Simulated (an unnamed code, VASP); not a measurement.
# LiSnBr3 in two plane-wave programs, part 2 of 2

One calculation is typed for both programs; each brings its own data sets. How far apart do they land? The cell is generated by rule, not measured, and may not be a known phase. The cell is taken from a series of runs on this material, whose earlier steps may have relaxed, scaled, displaced or heated it; both programs get it as it stands.

VASP 6.6.1 and the unnamed code.

So far: Set-up; the unnamed code: relaxation of cell and atoms, PBEsol.

## (3) VASP: relaxation of cell and atoms, PBEsol

Level of this step: VASP Kohn-Sham DFT of a periodic cell, PBEsol, VASP PAW PBE potentials, recommended; plane waves and PAW (Li_sv, Sn_d, Br); invented cell (VASP).

The same cell, functional, mesh and smearing now go to VASP, with its own data sets.

Lines of VASP's logs that name or quote its potential files are left out.

Contents of INCAR:

```
SYSTEM = LiSnBr3
  PREC = Accurate
  ENCUT = 600
  EDIFF = 1E-6
  ISMEAR = 0
  SIGMA = 0.01
  LREAL = .False.
  LASPH = .True.
  NELM = 100
  ALGO = Normal
  ISIF = 3
  LWAVE = .False.
  LCHARG = .False.
  GGA = PS
  IBRION = 2
  NSW = 100
  EDIFFG = -0.005
```

Contents of POSCAR:

```
LiSnBr3
1.0
    5.7341523305      0.0000000000      0.0000000000
    0.0000000000      5.7341523305      0.0000000000
    0.0000000000      0.0000000000      5.7341523305
Li Sn Br
1 1 3
Direct
    0.0000000000      0.0000000000      0.0000000000
    0.5000000000      0.5000000000      0.5000000000
    0.5000000000      0.5000000000      0.0000000000
    0.5000000000      0.0000000000      0.5000000000
    0.0000000000      0.5000000000      0.5000000000
```

Contents of KPOINTS:

```
regular mesh
0
Gamma
  6 6 6
  0 0 0
```

PAW data sets: Li_sv, Sn_d and Br (PBE family, release 64).

On the command line:

```
$ mpirun -np 1 vasp_std > vasp.out
```

Numbers of over 12 decimals in the logs are rounded to 6 here.

What it wrote:

```text
[banner, memory and clock lines left out]
POSCAR found type information on POSCAR LiSnBr
 POSCAR found :  3 types and       5 ions
|                                                                             |
|                                                                             |
|     You enforced a specific xc type in the INCAR file but a different       |
|     [... a line on the potential file left out ...]
|     I HOPE YOU KNOW WHAT YOU ARE DOING!                                     |
|                                                                             |

 LDA part: xc-table for (Slater+PW92), standard interpolation
 POSCAR, INCAR and KPOINTS ok, starting setup
 FFT: planning ... GRIDC
 FFT: planning ... GRID_SOFT
 FFT: planning ... GRID
 WAVECAR not read
 entering main loop
N       E                     dE             d eps       ncg     rms          rms(c)
DAV:   1     0.333848905752E+03    0.33385E+03   -0.17180E+04   920   0.174E+03
DAV:   2     0.356580547675E+02   -0.29819E+03   -0.29219E+03  1030   0.363E+02
DAV:   3    -0.133752519036E+02   -0.49033E+02   -0.48192E+02  1109   0.141E+02
DAV:   4    -0.161085488045E+02   -0.27333E+01   -0.27236E+01  1458   0.363E+01
DAV:   5    -0.161878332053E+02   -0.79284E-01   -0.79243E-01  1306   0.511E+00    0.636E+00
DAV:   6    -0.156577284736E+02    0.53010E+00   -0.93411E-01  1220   0.571E+00    0.354E+00
DAV:   7    -0.155638602479E+02    0.93868E-01   -0.42000E-01  1350   0.293E+00    0.104E+00
DAV:   8    -0.155586634793E+02    0.51968E-02   -0.64426E-02  1383   0.200E+00    0.223E-01
DAV:   9    -0.155595168367E+02   -0.85336E-03   -0.18278E-02  1313   0.915E-01    0.195E-01
DAV:  10    -0.155597471110E+02   -0.23027E-03   -0.24278E-03  1266   0.325E-01    0.273E-02
DAV:  11    -0.155598340593E+02   -0.86948E-04   -0.33094E-04  1147   0.106E-01    0.343E-02
DAV:  12    -0.155598408305E+02   -0.67712E-05   -0.18733E-05  1303   0.335E-02    0.105E-02
DAV:  13    -0.155598410540E+02   -0.22349E-06   -0.48884E-06  1095   0.213E-02
   1 F= -.15559841E+02 E0= -.15559841E+02  d E =-.155598E+02
       N       E                     dE             d eps       ncg     rms          rms(c)
DAV:   1    -0.155823262502E+02   -0.22485E-01   -0.44806E-01  1283   0.695E+00    0.790E-01
DAV:   2    -0.155649949190E+02    0.17331E-01   -0.35536E-02  1231   0.186E+00    0.327E-01
DAV:   3    -0.155616240051E+02    0.33709E-02   -0.12669E-02  1289   0.104E+00    0.125E-01
DAV:   4    -0.155615204093E+02    0.10360E-03   -0.27521E-04  1237   0.136E-01    0.971E-02
DAV:   5    -0.155614501537E+02    0.70256E-04   -0.11176E-04  1435   0.106E-01    0.178E-02
DAV:   6    -0.155614504073E+02   -0.25354E-06   -0.15736E-05  1118   0.456E-02    0.301E-03
DAV:   7    -0.155614508914E+02   -0.48411E-06   -0.10023E-06   754   0.718E-03
   2 F= -.15561451E+02 E0= -.15561451E+02  d E =-.160984E-02
       N       E                     dE             d eps       ncg     rms          rms(c)
DAV:   1    -0.155650889477E+02   -0.36385E-02   -0.76181E-02  1262   0.289E+00    0.325E-01
DAV:   2    -0.155621542495E+02    0.29347E-02   -0.60201E-03  1274   0.767E-01    0.134E-01
DAV:   3    -0.155615804626E+02    0.57379E-03   -0.21152E-03  1290   0.431E-01    0.518E-02
DAV:   4    -0.155615645262E+02    0.15936E-04   -0.46008E-05  1222   0.561E-02    0.406E-02
DAV:   5    -0.155615551224E+02    0.94038E-05   -0.18947E-05  1442   0.438E-02    0.701E-03
DAV:   6    -0.155615554601E+02   -0.33770E-06   -0.26521E-06  1049   0.189E-02
   3 F= -.15561555E+02 E0= -.15561555E+02  d E =-.171441E-02
[... lines that VASP prints between these steps are left out, but for these:]
 reached required accuracy - stopping structural energy minimisation
```

From OUTCAR (step 3):

```text
 ion  position               nearest neighbor table
   1  0.000  0.000  0.000-
   2  0.500  0.500  0.500-   3 2.87   4 2.87   5 2.87   3 2.87   4 2.87   5 2.87
   3  0.500  0.500  0.000-   2 2.87   2 2.87
   4  0.500  0.000  0.500-   2 2.87   2 2.87
   5  0.000  0.500  0.500-   2 2.87   2 2.87

----------------------------------------------------------------------------------------

  volume of cell :     188.5418

  direct lattice vectors                    reciprocal lattice vectors
     5.734152330  0.000000000  0.000000000     0.174393693  0.000000000  0.000000000
     0.000000000  5.734152330  0.000000000     0.000000000  0.174393693  0.000000000
     0.000000000  0.000000000  5.734152330     0.000000000  0.000000000  0.174393693

 Following reciprocal coordinates:
            Coordinates               Weight
  0.000000  0.000000  0.000000      1.000000
  0.166667  0.000000  0.000000      6.000000
  0.333333  0.000000  0.000000      6.000000
  0.500000  0.000000  0.000000      3.000000
  0.166667  0.166667  0.000000     12.000000
  0.333333  0.166667  0.000000     24.000000
  0.500000  0.166667  0.000000     12.000000
  0.333333  0.333333  0.000000     12.000000
  0.500000  0.333333  0.000000     12.000000
  0.500000  0.500000  0.000000      3.000000
  0.166667  0.166667  0.166667      8.000000
  0.333333  0.166667  0.166667     24.000000
  0.500000  0.166667  0.166667     12.000000
  0.333333  0.333333  0.166667     24.000000
  0.500000  0.333333  0.166667     24.000000
  0.500000  0.500000  0.166667      6.000000
  0.333333  0.333333  0.333333      8.000000
  0.500000  0.333333  0.333333     12.000000
  0.500000  0.500000  0.333333      6.000000
  0.500000  0.500000  0.500000      1.000000
[...]
5     -20.0180      2.00000
      6     -20.0178      2.00000
      7     -13.8128      2.00000
      8     -13.4954      2.00000
      9     -13.3969      2.00000
     10      -5.9968      2.00000
     11      -3.1891      2.00000
     12      -2.9513      2.00000
     13      -2.1936      2.00000
     14      -1.7484      2.00000
     15      -1.5185      2.00000
     16      -1.1720      2.00000
     17      -1.0631      2.00000
     18      -1.0027      2.00000
     19      -0.4027      2.00000
     20       3.5341      0.00000
     21       4.2419      0.00000
     22       4.8763      0.00000
     23       5.4868      0.00000

 k-point    13 :       0.5000    0.1667    0.1667
  band No.  band energies     occupation
      1     -47.6874      2.00000
      2     -20.0591      2.00000
      3     -20.0520      2.00000
      4     -20.0181      2.00000
      5     -20.0181      2.00000
      6     -20.0178      2.00000
      7     -13.7409      2.00000
      8     -13.5749      2.00000
      9     -13.3962      2.00000
     10      -6.1523      2.00000
     11      -3.1391      2.00000
     12      -2.8521      2.00000
     13      -2.1610      2.00000
     14      -1.8558      2.00000
     15      -1.4739      2.00000
     16      -1.2531      2.00000
     17      -1.0587      2.00000
     18      -0.9904      2.00000
     19       0.2694      2.00000
     20       3.2484      0.00000
     21       3.9040      0.00000
     22       4.5725      0.00000
     23       5.3071      0.00000

 k-point    14 :       0.3333    0.3333    0.1667
  band No.  band energies     occupation
      1     -47.6874      2.00000
      2     -20.0568      2.00000
      3     -20.0520      2.00000
      4     -20.0181      2.00000
      5     -20.0180      2.00000
      6     -20.0180      2.00000
      7     -13.7404      2.00000
      8     -13.5155      2.00000
      9     -13.4564      2.00000
     10      -6.3862      2.00000
     11      -3.0150      2.00000
     12      -2.3711      2.00000
     13      -2.2370      2.00000
     14      -1.8732      2.00000
     15      -1.6986      2.00000
     16      -1.1042      2.00000
     17      -1.0470      2.00000
     18      -0.8238      2.00000
     19       0.0710      2.00000
     20       3.7496      0.00000
     21       3.9090      0.00000
     22       4.1543      0.00000
     23       4.8851      0.00000

 k-point    15 :       0.5000    0.3333    0.1667
  band No.  band energies     occupation
      1     -47.6874      2.00000
      2     -20.0564      2.00000
      3     -20.0500      2.00000
      4     -20.0182      2.00000
      5     -20.0181      2.00000
      6     -20.0180      2.00000
      7     -13.6714      2.00000
      8     -13.5729      2.00000
      9     -13.4717      2.00000
     10      -6.5386      2.00000
     11      -2.9575      2.00000
     12      -2.2750      2.00000
     13      -2.1515      2.00000
     14      -1.9588      2.00000
     15      -1.6478      2.00000
     16      -1.1584      2.00000
     17      -1.0522      2.00000
     18      -0.7620      2.00000
     19       0.6949      2.00000
     20       3.0037      0.00000
     21       3.8294      0.00000
     22       3.9609      0.00000
     23       5.0352      0.00000

------------------------ aborting loop because EDIFF is reached ----------------------------------------

  FORCE on cell =-STRESS in cart. coord.  units (eV):
  Direction    XX          YY          ZZ          XY          YZ          ZX
  --------------------------------------------------------------------------------------
  augment   177.66160   177.66160   177.66160    -0.00000     0.00000     0.00000
  -------------------------------------------------------------------------------------
  Total        0.0137643      0.0137643      0.0137643     -0.0000000     -0.0000000      0.0000000
  in kB        0.1184065      0.1184065      0.1184065     -0.0000000     -0.0000000      0.0000000
  external PRESSURE =       0.1184065 kB  Pullay stress =       0.0000000 kB

 VOLUME and BASIS-vectors are now :
 -----------------------------------------------------------------------------
  energy-cutoff  :      600.00
  volume of cell :      186.25
      direct lattice vectors                 reciprocal lattice vectors
     5.710799096 -0.000000000  0.000000000     0.175106843 -0.000000000  0.000000000
     0.000000000  5.710799096  0.000000000     0.000000000  0.175106843 -0.000000000
    -0.000000000  0.000000000  5.710799096    -0.000000000 -0.000000000  0.175106843

 POSITION                                       TOTAL-FORCE (eV/Angst)
 -----------------------------------------------------------------------------------
      0.00000      0.00000      0.00000         0.000000     -0.000000      0.000000
      2.85540      2.85540      2.85540        -0.000000      0.000000      0.000000
      2.85540      2.85540      0.00000         0.000000     -0.000000      0.000000
      2.85540      0.00000      2.85540         0.000000     -0.000000      0.000000
     -0.00000      2.85540      2.85540         0.000000     -0.000000      0.000000
 -----------------------------------------------------------------------------------
    total drift:                                0.000000     -0.000000     -0.000000

  FREE ENERGIE OF THE ION-ELECTRON SYSTEM (eV)
  ---------------------------------------------------
  free  energy   TOTEN  =       -15.5615554601 eV

  energy  without entropy=      -15.5615554601  energy(sigma->0) =      -15.56155546

 reached required accuracy - stopping structural energy minimisation

[... 5 further parts left out ...]
```

CONTCAR:

```
LiSnBr3
   1.00000000000000
     5.7107990959025985   -0.0000000000000000    0.0000000000000000
     0.0000000000000000    5.7107990959025985    0.0000000000000000
    -0.0000000000000000    0.0000000000000000    5.7107990959025985
  Li              Sn              Br
     1     1     3
Direct
     0.0000000000000000    0.0000000000000000    0.0000000000000000
     0.5000000000000000    0.5000000000000000    0.5000000000000000
     0.5000000000000000    0.5000000000000000    0.0000000000000000
     0.5000000000000000    0.0000000000000000    0.5000000000000000
     0.0000000000000000    0.5000000000000000    0.5000000000000000
```

## (4) Differences

Known differences besides the potentials themselves: the cutoff is 420 eV in the unnamed code and 600 eV in VASP; the unnamed code makes its cores anew for this functional, VASP keeps those of its PBE data sets; the unnamed code adds a Pulay correction to the stress that steers its cell, VASP none. Total energies have different zeros and are not compared.

Both answers:

```
                                         quantity  unnamed   VASP  difference
                                      volume (Å³)  186.34  186.25     +0.05 %
edge a after relaxation, in the typed setting (Å)   5.712   5.711     +0.02 %
```

## (5) What came out

```json
{"difference in volume (relaxation of cell and atoms, PBEsol)": "0.049 %"}
```

In words: The difference in volume is 0.049 % (relaxation of cell and atoms, PBEsol), within the 1.2 % picked in this series as the mark of a large difference, as far as the stopping tolerances let one tell. How closely two codes agree says nothing of how well the functional describes the real material.

[Lines on the potential files, build, host, timing and source positions are cut from VASP's logs without a mark.]

[Logs are printed without paths, hosts, clocks, repeated set-up lines and the standing remarks that a program may print on its own settings, such as how far it seeks lower states.]

[Hosts, paths, dates, database ids (printed as entryN), source tags and the programs' standing remarks are cut or masked in the printed files.]

[VASP runs that did not converge can be left out without a line of their own.]
